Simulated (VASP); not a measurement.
Here is a VASP 6.6.1 calculation.

File INCAR:

```
  ALGO = Normal
  EDIFF = 1E-7
  ENCUT = 520
  GGA = PE
  ISIF = 2
  ISMEAR = 0
  LASPH = True
  LCHARG = False
  LMAXMIX = 6
  LNONCOLLINEAR = True
  LORBIT = 11
  LREAL = False
  LWAVE = False
  MAGMOM = 1.233 1.758 0.954 0 0 0
  NBANDS = 33
  NELM = 150
  PREC = Accurate
  SIGMA = 0.05
```

Contents of KPOINTS:

```
k-points
0
Gamma
  7 7 6
```

File POSCAR:

```
PmO
1.0
    3.1559110400      0.0000000000      0.0000000000
   -1.5779555200      2.7330991300      0.0000000000
    0.0000000000      0.0000000000      3.0800128100
Pm O
1 1
Direct
    0.0000000000      0.0000000000      0.0000000000
    0.6666666667      0.3333333333      0.5000000000
```

Potentials or basis: VASP PAW PBE potentials, release 64 (Pm, O).

The run is started by

```console
$ cat potpaw_PBE.64/Pm/POTCAR potpaw_PBE.64/O/POTCAR > POTCAR
$ mpirun -np 1 vasp_ncl > vasp.out
```

Q: Predict the net moment.

A: 4.91 μB per cell.

Q: Estimate the pressure.

A: 30.4 GPa.

Q: Estimate the band gap on the k mesh.

A: None (metal or under the smearing width).

Stress tensor (GPa, compression positive):
```
32.58  0.00  0.00
 0.00 32.58 -0.01
 0.00 -0.01 26.05
```

Caveat: the magnetic or orbital state may not be the lowest; the pressure on the cell as given is tens of GPa; spin-orbit coupling is left out, which moves the levels of the heavy elements; without U or exact exchange the f levels are misplaced, which can close gaps and shift moments and volumes. With open d or f shells a metallic result of PBE can be an artefact of self-interaction; +U or a hybrid may open a gap.

Timing: the PBE single point behind this (2 atoms in its input) took 14 min of wall time on one MPI rank of Intel Xeon 6975P-C (Granite Rapids). The host was shared, so the time is rough.
